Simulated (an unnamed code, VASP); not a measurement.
# Mo2NO2: VASP beside the unnamed code, part 2 of 2

Wanted: the spread between two codes on one cell, functional and k mesh. Of the first pair: The structure shown is the start of the unnamed-code relaxation below; VASP solves that cell, so the two are compared at the walk's first step.

VASP 6.6.1 and the unnamed code.

So far: Set-up; the unnamed code: relaxation, PBEsol.

### 3. VASP: single point, PBEsol, start cell, pair 1

Level of this step: PBEsol, no spin polarisation; plane waves and PAW (N, Mo_sv, O) (VASP).

The same cell, functional, mesh and smearing now go to VASP, with its own data sets.

Lines of VASP's logs that name or quote its potential files are left out.

INCAR reads:

```
SYSTEM = Mo2NO2
PREC = Accurate
ENCUT = 520
EDIFF = 1E-06
NELM = 120
ISMEAR = 1
SIGMA = 0.15
LREAL = .FALSE.
ALGO = Normal
GGA = PS
NBANDS = 55
LASPH = .TRUE.
LORBIT = 11
LWAVE = .FALSE.
LCHARG = .FALSE.
ISIF = 2
LDIPOL = .TRUE.
IDIPOL = 3
DIPOL = 0.5 0.5 0.307
LVHAR = .TRUE.
GGA_COMPAT = .FALSE.
NELMDL = -8
KPAR = 2
```

POSCAR reads:

```
Mo2NO2
1.0
    3.1277740000      0.0000000000      0.0000000000
    0.0000000000      5.4174640000      0.0000000000
    0.0000000000      0.0000000000     32.6000000000
N Mo O
2 4 4
Direct
    0.0255772955      0.0000000000      0.3067484663
    0.4744227045      0.5000000000      0.3067484663
    0.9764907087      0.3333333180      0.3385189265
    0.5235092913      0.8333333180      0.3385189265
    0.5235092913      0.1666666821      0.2749780062
    0.9764907087      0.6666666821      0.2749780062
    0.4864212536      0.1666666821      0.3700080676
    0.0135787464      0.6666666821      0.3700080676
    0.0135787464      0.3333333180      0.2434888651
    0.4864212536      0.8333333180      0.2434888651
```

KPOINTS reads:

```
Automatic mesh
0
Gamma
12 8 1
0 0 0
```

PAW data sets: N, Mo_sv and O (PBE family, release 64).

Run with:

```console
$ mpirun -np 2 vasp_std
```

Numbers of over 12 decimals in the logs are rounded to 6 here.

Log:

```text
[banner, memory and clock lines left out]
running    2 mpi-ranks, on    1 nodes
 distrk:  each k-point on    1 cores,    2 groups
 distr:  one band on    1 cores,    1 groups

 POSCAR found type information on POSCAR N MoO
 POSCAR found :  3 types and      10 ions
|                                                                             |
|               ----> ADVICE to this user running VASP <----                  |
|                                                                             |
|     You enforced a specific xc type in the INCAR file but a different       |
|     [... a line on the potential file left out ...]
|     I HOPE YOU KNOW WHAT YOU ARE DOING!                                     |
|                                                                             |

 LDA part: xc-table for (Slater+PW92), standard interpolation
 POSCAR, INCAR and KPOINTS ok, starting setup
 FFT: planning ... GRIDC
 FFT: planning ... GRID_SOFT
 FFT: planning ... GRID
 WAVECAR not read
 entering main loop
       N       E                     dE             d eps       ncg     rms          rms(c)
DAV:   1     0.864825551180E+03    0.86483E+03   -0.49597E+04  5154   0.134E+03
DAV:   2    -0.249503144152E+02   -0.88978E+03   -0.87519E+03  5085   0.356E+02
DAV:   3    -0.110253029524E+03   -0.85303E+02   -0.83792E+02  4440   0.106E+02
DAV:   4    -0.113334509267E+03   -0.30815E+01   -0.30465E+01  4964   0.196E+01
DAV:   5    -0.113410799544E+03   -0.76290E-01   -0.75884E-01  4756   0.276E+00
DAV:   6    -0.113413267748E+03   -0.24682E-02   -0.24658E-02  4928   0.504E-01
DAV:   7    -0.113413348805E+03   -0.81057E-04   -0.81038E-04  4508   0.794E-02
DAV:   8    -0.113413352467E+03   -0.36620E-05   -0.36620E-05  4214   0.169E-02    0.717E+01
DAV:   9    -0.984276466874E+02    0.14986E+02   -0.11664E+02  4064   0.481E+01    0.199E+01
DAV:  10    -0.977756001866E+02    0.65205E+00   -0.24443E+01  4093   0.233E+01    0.179E+01
DAV:  11    -0.967164390129E+02    0.10592E+01   -0.53615E+00  4255   0.120E+01    0.196E+00
DAV:  12    -0.967136173417E+02    0.28217E-02   -0.38199E-01  4520   0.295E+00    0.679E-01
DAV:  13    -0.967106885694E+02    0.29288E-02   -0.68072E-02  4664   0.112E+00    0.235E-01
DAV:  14    -0.967100256478E+02    0.66292E-03   -0.45726E-03  4543   0.359E-01    0.172E-01
[...]
DAV:  20    -0.967102689254E+02   -0.10533E-03   -0.96273E-06  3948   0.113E-02    0.459E-03
DAV:  21    -0.967104017944E+02   -0.13287E-03   -0.70938E-06  3674   0.896E-03    0.463E-03
DAV:  22    -0.967104332929E+02   -0.31498E-04   -0.63996E-07  2757   0.299E-03    0.198E-03
DAV:  23    -0.967104649816E+02   -0.31689E-04   -0.13391E-06  2874   0.333E-03    0.125E-03
DAV:  24    -0.967104703100E+02   -0.53284E-05   -0.22699E-07  2506   0.183E-03    0.810E-04
DAV:  25    -0.967104743218E+02   -0.40118E-05   -0.15954E-07  2499   0.114E-03    0.468E-04
DAV:  26    -0.967104756699E+02   -0.13481E-05   -0.70338E-08  2450   0.714E-04    0.127E-04
DAV:  27    -0.967104766138E+02   -0.94391E-06   -0.46084E-08  2324   0.522E-04
   1 F= -.96710477E+02 E0= -.96712447E+02  d E =0.591180E-02
```

From OUTCAR (step 3):

```text
ion  position               nearest neighbor table
   1  0.026  0.000  0.307-   5 2.08   4 2.08   5 2.09   4 2.09   6 2.09   3 2.09
   2  0.474  0.500  0.307-   6 2.08   3 2.08   6 2.09   3 2.09   5 2.09   4 2.09
   3  0.976  0.333  0.339-   7 2.05   2 2.08   8 2.08   2 2.09   1 2.09   7 2.10   5 2.67   6 2.75
                             5 2.83   4 3.06   4 3.06   4 3.20   4 3.20
   4  0.524  0.833  0.339-   8 2.05   1 2.08   7 2.08   1 2.09   2 2.09   8 2.10   6 2.67   5 2.75
                             6 2.83   3 3.06   3 3.06   3 3.20   3 3.20
   5  0.524  0.167  0.275-   9 2.05   1 2.08  10 2.08   1 2.09   2 2.09   9 2.10   3 2.67   4 2.75
                             3 2.83   6 3.06   6 3.06   6 3.20   6 3.20
   6  0.976  0.667  0.275-  10 2.05   2 2.08   9 2.08   2 2.09   1 2.09  10 2.10   4 2.67   3 2.75
                             4 2.83   5 3.06   5 3.06   5 3.20   5 3.20
   7  0.486  0.167  0.370-   3 2.05   4 2.08   3 2.10
   8  0.014  0.667  0.370-   4 2.05   3 2.08   4 2.10
   9  0.014  0.333  0.243-   5 2.05   6 2.08   5 2.10
  10  0.486  0.833  0.243-   6 2.05   5 2.08   6 2.10

  LATTYP: Found a simple orthorhombic cell.
 ALAT       =     3.1277740000
 B/A-ratio  =     1.7320509730
 C/A-ratio  =    10.4227479351

 Subroutine GETGRP returns: Found  4 space group operations
 (whereof  1 operations were pure point group operations)

The static configuration has the point symmetry C_1 .
 The point group associated with its full space group is C_2h.

 Found     35 irreducible k-points:

   k-points           NKPTS =     35   k-points in BZ     NKDIM =     35   number of bands    NBANDS=     55

   dimension x,y,z NGX =    24 NGY =   40 NGZ =  250
   dimension x,y,z NGXF=    48 NGYF=   80 NGZF=  500

   ENCUT  =  520.0 eV  38.22 Ry    6.18 a.u.   5.82 10.07 60.61*2*pi/ulx,y,z

   NELECT =      90.0000    total number of electrons

 k-points in reciprocal lattice and weights: Automatic mesh
   0.00000000  0.00000000  0.00000000       0.010
   0.08333333  0.00000000  0.00000000       0.021
   0.16666667  0.00000000  0.00000000       0.021
   0.25000000  0.00000000  0.00000000       0.021
   0.33333333  0.00000000  0.00000000       0.021
   0.41666667  0.00000000  0.00000000       0.021
   0.50000000  0.00000000  0.00000000       0.010
   0.00000000  0.12500000  0.00000000       0.021
   0.08333333  0.12500000  0.00000000       0.042
[...]
0.41666667  0.50000000  0.00000000       0.021
   0.50000000  0.50000000  0.00000000       0.010

 dipolmoment           0.000000      0.000000      0.000001 electrons x Angstroem

 average (electrostatic) potential at core
       1 -73.4343       2 -73.4343       3 -85.7486       4 -85.7486       5 -85.7486
       6 -85.7486       7 -78.9198       8 -78.9198       9 -78.9198      10 -78.9198

 E-fermi :  -3.0579

 k-point     1 :       0.0000    0.0000    0.0000
  band No.  band energies     occupation
    ...
     40      -6.1622      2.00000
     41      -5.6786      2.00000
     42      -5.6310      2.00000
     43      -5.0104      2.00000
     44      -3.8193      2.00000
     45      -2.9780      0.22466
     46      -2.8939     -0.06460
     47      -2.5271     -0.00001
     48      -2.3606     -0.00000
     49      -1.9267     -0.00000
    ...

 k-point     2 :       0.0833    0.0000    0.0000
  band No.  band energies     occupation
    ...
     42      -5.2229      2.00000
     43      -4.8751      2.00000
     44      -3.8415      2.00000
     45      -3.1448      1.82108
     46      -3.1053      1.50587
     47      -2.3152     -0.00000
     48      -2.2387     -0.00000
     49      -1.8698     -0.00000
     50      -1.7714     -0.00000
     51      -1.3961     -0.00000
    ...

 k-point     3 :       0.1667    0.0000    0.0000
  band No.  band energies     occupation
    ...
     42      -4.7215      2.00000
     43      -4.5938      2.00000
     44      -3.7464      2.00000
     45      -3.4041      2.00524
     46      -3.3638      2.01405
     47      -2.1381     -0.00000
     48      -1.9598     -0.00000
     49      -1.7066     -0.00000
     50      -1.7037     -0.00000
     51      -1.2134     -0.00000
    ...

  Total        0.8086279     -0.6073439      0.9527534      0.0000000     -0.3719357      0.0000000
  in kB        2.3453644     -1.7615551      2.7633893      0.0000000     -1.0787715      0.0000000
  external PRESSURE =       1.1157329 kB  Pullay stress =       0.0000000 kB

  energy-cutoff  :      520.00
  volume of cell :      552.39
      direct lattice vectors                 reciprocal lattice vectors
     3.127774000  0.000000000  0.000000000     0.319716194  0.000000000  0.000000000
     0.000000000  5.417464000  0.000000000     0.000000000  0.184588213  0.000000000
     0.000000000  0.000000000 32.600000000     0.000000000  0.000000000  0.030674847

 POSITION                                       TOTAL-FORCE (eV/Angst)
 -----------------------------------------------------------------------------------
      0.08000      0.00000     10.00000        -0.047753      0.000000      0.000000
      1.48389      2.70873     10.00000         0.047753      0.000000      0.000000
      3.05424      1.80582     11.03572        -0.054394     -0.002329      0.219546
      1.63742      4.51455     11.03572         0.054394     -0.002329      0.219546
      1.63742      0.90291      8.96428         0.054394      0.002329     -0.219546
      3.05424      3.61164      8.96428        -0.054394      0.002329     -0.219546
      1.52142      0.90291     12.06226        -0.004851     -0.043497      0.024460
      0.04247      3.61164     12.06226         0.004851     -0.043497      0.024460
      0.04247      1.80582      7.93774         0.004851      0.043497     -0.024460
      1.52142      4.51455      7.93774        -0.004851      0.043497     -0.024460
 -----------------------------------------------------------------------------------
    total drift:                                0.000000     -0.000027     -0.000254

  FREE ENERGIE OF THE ION-ELECTRON SYSTEM (eV)
  ---------------------------------------------------
  free  energy   TOTEN  =       -96.7104766138 eV

  energy  without entropy=      -96.7163884128  energy(sigma->0) =      -96.71244721

 vacuum level on the upper side and lower side of the slab         3.019         3.019

 total charge
# of ion       s       p       d       tot
------------------------------------------
    1        1.246   2.562   0.000   3.807
    2        1.246   2.562   0.000   3.807
    3        2.297   6.249   3.937  12.483
    4        2.297   6.249   3.937  12.483
    5        2.297   6.249   3.937  12.483
    6        2.297   6.249   3.937  12.483
    7        1.565   3.413   0.000   4.978
    8        1.565   3.413   0.000   4.978
    9        1.565   3.413   0.000   4.978
   10        1.565   3.413   0.000   4.978
--------------------------------------------------
tot         17.940  43.770  15.747  77.458

[... 3 further parts left out ...]
```

This run has no spin polarisation, so a moment on Mo, if there is one, isn't seen.

### 4. Comparison

Known differences besides the potentials themselves: the unnamed code cuts the interaction across the vacuum, VASP repeats the sheet with a dipole correction (LDIPOL); the cutoff is 420 eV in the unnamed code and 520 eV in VASP; the unnamed code makes its cores anew for this functional, VASP keeps those of its PBE data sets. Total energies have different zeros and are not compared.

Forces (eV/Å; atoms numbered as in POSCAR):

| atom | unnamed code x, y, z | VASP x, y, z |
| --- | --- | --- |
| N1 | -0.053, 0.000, 0.000 | -0.048, 0.000, 0.000 |
| N2 | 0.053, 0.000, 0.000 | 0.048, 0.000, 0.000 |
| Mo3 | -0.063, -0.002, 0.170 | -0.054, -0.002, 0.220 |
| Mo4 | 0.063, -0.002, 0.170 | 0.054, -0.002, 0.220 |
| Mo5 | 0.063, 0.002, -0.170 | 0.054, 0.002, -0.220 |
| Mo6 | -0.063, 0.002, -0.170 | -0.054, 0.002, -0.220 |
| O7 | 0.001, -0.044, -0.003 | -0.005, -0.043, 0.024 |
| O8 | -0.001, -0.044, -0.003 | 0.005, -0.043, 0.024 |
| O9 | -0.001, 0.044, 0.003 | 0.005, 0.043, -0.024 |
| O10 | 0.001, 0.044, 0.003 | -0.005, 0.043, -0.024 |

The forces differ by 21 meV/Å r.m.s., which is 24.5 % of the r.m.s. force of 0.085 eV/Å (both taken over all components). Where the cell holds vacuum, a pressure given here is an average over it and none of the material.

### 5. The unnamed code: relaxation, PBEsol

This run makes the geometry at which the two programs are then compared.

The structure compared here is the end of the unnamed-code relaxation.

This is the run of step 2 again, met here at its other cell.

### 6. VASP: single point, PBEsol, relaxed cell, pair 2

The same cell, functional, mesh and smearing now go to VASP, with its own data sets.

INCAR is that of step 3.

POSCAR reads:

```
Mo2NO2
1.0
    3.3074101259      0.0000000000      0.0000000000
    0.0000000000      4.9633608311      0.0000000000
    0.0000000000      0.0000000000     32.6000000000
N Mo O
2 4 4
Direct
    0.0553423705      0.0000000000      0.3067484663
    0.4446576295      0.5000000000      0.3067484663
    0.9384700397      0.3514757084      0.3404474337
    0.5615299603      0.8514757084      0.3404474337
    0.5615299603      0.1485242916      0.2730494989
    0.9384700397      0.6485242916      0.2730494989
    0.4593685129      0.1923542459      0.3718751238
    0.0406314871      0.6923542459      0.3718751238
    0.0406314871      0.3076457541      0.2416218088
    0.4593685129      0.8076457541      0.2416218088
```

KPOINTS is that of step 3.

Run with:

```console
$ mpirun -np 2 vasp_std
```

Log:

```text
[banner, memory and clock lines left out]
running    2 mpi-ranks, on    1 nodes
[...]
[... a notice as in an earlier step ...]

 LDA part: xc-table for (Slater+PW92), standard interpolation
 POSCAR, INCAR and KPOINTS ok, starting setup
[...]
entering main loop
       N       E                     dE             d eps       ncg     rms          rms(c)
DAV:   1     0.872400379359E+03    0.87240E+03   -0.49843E+04  5122   0.135E+03
DAV:   2    -0.264320679456E+02   -0.89883E+03   -0.88418E+03  5136   0.359E+02
DAV:   3    -0.110598251944E+03   -0.84166E+02   -0.82815E+02  4492   0.106E+02
DAV:   4    -0.113462000460E+03   -0.28637E+01   -0.28352E+01  4974   0.192E+01
[...]
DAV:  25    -0.973326087915E+02   -0.45384E-05   -0.17016E-07  2541   0.114E-03    0.187E-04
DAV:  26    -0.973326111991E+02   -0.24076E-05   -0.11430E-07  2429   0.787E-04    0.166E-04
DAV:  27    -0.973326118651E+02   -0.66595E-06   -0.36869E-08  2142   0.498E-04
   1 F= -.97332612E+02 E0= -.97333533E+02  d E =0.276379E-02
```

Hardware: 2 MPI ranks of AMD EPYC 9R14 (Zen 4), shared host.

Parts of OUTCAR (step 6):

```text
  Total        0.5158952      0.5710113      0.2789559      0.0000000      0.0476173      0.0000000
  in kB        1.5445096      1.7095183      0.8351502      0.0000000      0.1425586      0.0000000
  external PRESSURE =       1.3630594 kB  Pullay stress =       0.0000000 kB

 POSITION                                       TOTAL-FORCE (eV/Angst)
 -----------------------------------------------------------------------------------
      0.18304      0.00000     10.00000         0.017824      0.000000      0.000000
      1.47067      2.48168     10.00000        -0.017824      0.000000      0.000000
      3.10391      1.74450     11.09859         0.027081     -0.020274      0.033424
      1.85721      4.22618     11.09859        -0.027081     -0.020274      0.033424
      1.85721      0.73718      8.90141        -0.027081      0.020274     -0.033424
      3.10391      3.21886      8.90141         0.027081      0.020274     -0.033424
      1.51932      0.95472     12.12313        -0.018203      0.016301      0.034105
      0.13438      3.43640     12.12313         0.018203      0.016301      0.034105
      0.13438      1.52696      7.87687         0.018203     -0.016301     -0.034105
      1.51932      4.00864      7.87687        -0.018203     -0.016301     -0.034105
 -----------------------------------------------------------------------------------
    total drift:                                0.000000      0.000012     -0.000204

  FREE ENERGIE OF THE ION-ELECTRON SYSTEM (eV)
  ---------------------------------------------------
  free  energy   TOTEN  =       -97.3326118651 eV

  energy  without entropy=      -97.3353756535  energy(sigma->0) =      -97.33353313

[... 1 part as in an earlier step ...]

[... 2 further parts left out ...]
[key lines of the parts left out:]
E-fermi :  -2.7981
```

The run ends at a pressure of 0.14 GPa, with forces up to 0.048 eV/Å.

### 7. Side by side

Forces (eV/Å; atoms numbered as in POSCAR):

| atom | unnamed code x, y, z | VASP x, y, z |
| --- | --- | --- |
| N1 | 0.000, 0.000, 0.000 | 0.018, 0.000, 0.000 |
| N2 | 0.000, 0.000, 0.000 | -0.018, 0.000, 0.000 |
| Mo3 | 0.000, 0.000, 0.000 | 0.027, -0.020, 0.033 |
| Mo4 | 0.000, 0.000, 0.000 | -0.027, -0.020, 0.033 |
| Mo5 | 0.000, 0.000, 0.000 | -0.027, 0.020, -0.033 |
| Mo6 | 0.000, 0.000, 0.000 | 0.027, 0.020, -0.033 |
| O7 | 0.000, 0.000, 0.000 | -0.018, 0.016, 0.034 |
| O8 | 0.000, 0.000, 0.000 | 0.018, 0.016, 0.034 |
| O9 | 0.000, 0.000, 0.000 | 0.018, -0.016, -0.034 |
| O10 | 0.000, 0.000, 0.000 | -0.018, -0.016, -0.034 |

The forces differ by 24 meV/Å r.m.s., where the r.m.s. force is 0.000 eV/Å in the unnamed code and 0.024 eV/Å in VASP: the atoms lie near their places of rest in the unnamed code, so a percentage would say little (all taken over all components). Where the cell holds vacuum, a pressure given here is an average over it and none of the material.

### 8. What came out

```
r.m.s. force difference (single point, PBEsol, start cell, pair 1)   : 21 meV/Å
r.m.s. force difference (single point, PBEsol, relaxed cell, pair 2) : 24 meV/Å
```

What this shows: The r.m.s. force difference is 24 meV/Å (single point, PBEsol, relaxed cell, pair 2), beyond the 12 meV/Å picked in this series as the mark of a large difference. What causes the difference of the single point, PBEsol, start cell, pair 1 pair stays open here. What causes the difference of the single point, PBEsol, relaxed cell, pair 2 pair stays open here. How closely two codes agree says nothing of how well the functional describes the real material.

[Lines on the potential files, build, host, timing and source positions are cut from VASP's logs without a mark.]

[Logs are printed without paths, hosts, clocks, repeated set-up lines and the standing remarks that a program may print on its own settings, such as how far it seeks lower states.]

[Hosts, paths, dates, database ids (printed as entryN), source tags and the programs' standing remarks are cut or masked in the printed files.]

[VASP runs that did not converge can be left out without a line of their own.]
